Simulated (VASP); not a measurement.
Input:

```yaml
crystal:
  lattice:
    - [3.94530, 0.00000, 0.00000]
    - [0.00000, 3.94530, 0.00000]
    - [0.00000, 0.00000, 3.94530]
  atoms:
    - { symbol: Ti, position: [0.00000, 0.00000, 0.00000] }
    - { symbol: Pt, position: [0.00000, 0.50000, 0.50000] }
    - { symbol: Pt, position: [0.50000, 0.00000, 0.50000] }
    - { symbol: Pt, position: [0.50000, 0.50000, 0.00000] }
```

Calculation: PBE GGA, VASP's PBE PAW potentials (set 64) (plane waves; VASP). Settings: 530 eV cut-off, 7×7×7 Γ-centred mesh, first-order Methfessel-Paxton smearing of 0.10 eV, potentials Ti_sv Pt.

Finite-difference elastic constants of metals are sensitive to mesh and smearing; shear constants can be off by tens of GPa.

Give the elastic stiffness tensor with the ions relaxed (GPa, in the frame of the cell).

```csv
,xx,yy,zz,yz,xz,xy
xx,331,190,190,0.0,0.0,0.0
yy,190,331,190,0.0,0.0,0.0
zz,190,190,331,0.0,0.0,0.0
yz,0.0,0.0,0.0,140,0.0,0.0
xz,0.0,0.0,0.0,0.0,140,0.0
xy,0.0,0.0,0.0,0.0,0.0,140
```

Predict the Hill bulk modulus, Hill shear modulus, Young's modulus, Poisson's ratio.

```json
{
 "hill_bulk_modulus": "237 GPa",
 "hill_shear_modulus": "107 GPa",
 "Young's modulus": "278 GPa",
 "Poisson's ratio": "0.304"
}
```

The compound is Pt3Ti in the L1_2 structure. It was relaxed first.
